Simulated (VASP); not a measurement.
These are LDA (Ceperley-Alder, Perdew-Zunger), VASP's LDA PAW potentials (set 64) (plane waves; VASP) values and carry that method's errors.

VASP input:

KPOINTS:
```
k-points along high-symmetry lines
15
Line-mode
Reciprocal
  0.000000   0.000000   0.000000 ! GAMMA
  0.000000   0.500000   0.000000 ! X

  0.000000   0.500000   0.000000 ! X
  0.500000   0.500000   0.000000 ! M

  0.500000   0.500000   0.000000 ! M
  0.000000   0.000000   0.000000 ! GAMMA

  0.000000   0.000000   0.000000 ! GAMMA
  0.500000   0.500000   0.500000 ! R

  0.500000   0.500000   0.500000 ! R
  0.000000   0.500000   0.000000 ! X

  0.500000   0.500000   0.500000 ! R
  0.500000   0.500000   0.000000 ! M
```

POSCAR:
```
Cu3Au
1
    3.6782622762     0.0000000000    -0.0000000000
    0.0000000000     3.6782622762    -0.0000000000
   -0.0000000000     0.0000000000     3.6782622762
Cu Au
3 1
Direct
  0.0000000000   0.5000000000   0.5000000000
  0.5000000000   0.0000000000   0.5000000000
  0.5000000000   0.5000000000   0.0000000000
  0.0000000000   0.0000000000   0.0000000000
```

### INCAR
```
ALGO=Normal
EDIFF=1E-7
ENCUT=520
ICHARG=11
ISMEAR=0
LASPH=T
LCHARG=F
LMAXMIX=6
LORBIT=11
LREAL=F
LWAVE=F
NELM=100
PREC=Accurate
SIGMA=0.05
SYSTEM=Cu3Au
```

POTCAR, in this order: Cu Au (LDA.64 set). Program: vasp_std. Read from the step before: CHGCAR.

Output of the run:

### OSZICAR
```
       N       E                     dE             d eps       ncg     rms          rms(c)
DAV:   1     0.355467094442E+03    0.35547E+03   -0.21070E+04  4832   0.289E+03
DAV:   2     0.171323932466E+02   -0.33833E+03   -0.32863E+03  4706   0.458E+02
DAV:   3    -0.158820299344E+02   -0.33014E+02   -0.31551E+02  5450   0.183E+02
DAV:   4    -0.167778214124E+02   -0.89579E+00   -0.88936E+00  6174   0.338E+01
DAV:   5    -0.167935295986E+02   -0.15708E-01   -0.15704E-01  6870   0.347E+00
DAV:   6    -0.167938323793E+02   -0.30278E-03   -0.30277E-03  6898   0.461E-01
DAV:   7    -0.167938375547E+02   -0.51754E-05   -0.51753E-05  6934   0.586E-02
DAV:   8    -0.167938376316E+02   -0.76902E-07   -0.76838E-07  4722   0.820E-03
   1 F= -.16793838E+02 E0= -.16792336E+02  d E =-.300407E-02
```

### OUTCAR
```
 val. band max:        8.4290763168   @ k =   0.5000   0.5000   0.1786

 cond. band min:       8.4426328318   @ k =   0.5000   0.5000   0.1429



 k-point     1 :       0.0000    0.0000    0.0000
  band No.  band energies     occupation
      1      -1.2968      2.00000
      2       2.0079      2.00000
      3       2.0079      2.00000
      4       2.8863      2.00000
      5       2.8863      2.00000
      6       2.8863      2.00000
      7       3.9257      2.00000
      8       5.4882      2.00000
      9       5.4882      2.00000
     10       5.4882      2.00000
     11       6.4410      2.00000
     12       6.4410      2.00000
     13       7.0666      2.00000
     14       7.1389      2.00000
     15       7.1389      2.00000
     16       7.2224      2.00000
     17       7.2224      2.00000
     18       7.2224      2.00000
     19       7.4157      2.00000
     20       7.4157      2.00000
     21       7.4157      2.00000
     22      10.0173      0.00000
     23      10.0173      0.00000
     24      10.0173      0.00000
     25      15.2205      0.00000
     26      16.8361      0.00000

 k-point     2 :       0.0000    0.0357    0.0000
  band No.  band energies     occupation
      1      -1.2807      2.00000
      2       2.0143      2.00000
      3       2.0163      2.00000
      4       2.8899      2.00000
      5       2.8906      2.00000
      6       2.8906      2.00000
      7       3.9300      2.00000
      8       5.4835      2.00000
      9       5.4917      2.00000
     10       5.4917      2.00000
     11       6.4354      2.00000
     12       6.4430      2.00000
     13       7.0623      2.00000
     14       7.1314      2.00000
     15       7.1341      2.00000
     16       7.2034      2.00000
     17       7.2034      2.00000
     18       7.2224      2.00000
     19       7.3843      2.00000
     20       7.3843      2.00000
     21       7.4156      2.00000
     22       9.9183      0.00000
     23      10.0746      0.00000
...
```

The density is held fixed in this step, so its total energy and stress have no physical meaning. Unless said otherwise, spin-orbit coupling is left out, though it shifts the bands of the heavy elements here.

The compound is Cu3Au in the L1_2 structure. It was relaxed first, which changed the volume by -6 %.
